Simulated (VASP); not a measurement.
Here is the system:

```
CELL_PARAMETERS angstrom
      0.00000     3.38693     3.38693
      3.38693     0.00000     3.38693
      3.38693     3.38693     0.00000
ATOMIC_POSITIONS crystal
  Mg 0.25000 0.25000 0.25000
  Mg 0.75000 0.75000 0.75000
  Sn 0.00000 0.00000 0.00000
```

All values below come from PBE GGA with D3 dispersion (Becke-Johnson damping), VASP's PBE PAW potentials (set 64) (plane waves; VASP). Numerical set-up: 520 eV cut-off, 8×8×8 Γ-centred mesh, first-order Methfessel-Paxton smearing of 0.10 eV, potentials Mg Sn_d.

**Question.** Give the stress tensor in GPa (positive for a compressed cell).

**Answer.** 
```
-1.27   0.00   0.00
 0.00  -1.27   0.00
 0.00   0.00  -1.27
```
The pressure is its mean diagonal, -1.27 GPa.

The compound is Mg2Sn in the antifluorite structure. This cell is one point of a volume scan, at 1.03 of the reference volume.
